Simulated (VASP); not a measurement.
Given:

```xyz
3
Lattice="0.0000 2.7137 2.7137 2.7137 0.0000 2.7137 2.7137 2.7137 0.0000" Properties=species:S:1:pos:R:3 pbc="T T T"
Ca     0.0000     0.0000     0.0000
F      1.3569     1.3569     1.3569
F      4.0706     4.0706     4.0706
```

Level of theory: PBEsol GGA, VASP's PBE PAW potentials (set 64) (plane waves; VASP). Numerical set-up: 600 eV cut-off, 6×6×6 Γ-centred mesh, Gaussian smearing of 0.050 eV, potentials Ca_sv F.

Energy and stress use the plane-wave basis of the starting cell.

### Question
The ions, cell shape and volume at an external pressure of 15.0 GPa are relaxed. What does this cell relax into?

### Answer

```xyz
3
Lattice="0.0000 2.5991 2.5991 2.5991 0.0000 2.5991 2.5991 2.5991 0.0000" Properties=species:S:1:pos:R:3 pbc="T T T"
Ca     0.0000     0.0000     0.0000
F      1.2996     1.2996     1.2996
F      3.8987     3.8987     3.8987
```
Space group Fm-3m (225), at a tolerance of 0.03 Å.

### Question
How do energy and volume change from the first to the last step?

### Answer
The energy (σ→0) changes by +66.2 meV/atom and the volume by -12.1 %, in 3 ionic steps.

The compound is CaF2 in the fluorite structure. This run relaxes it under an external pressure of 15 GPa. Symmetry was kept, so distortions that lower it aren't found.
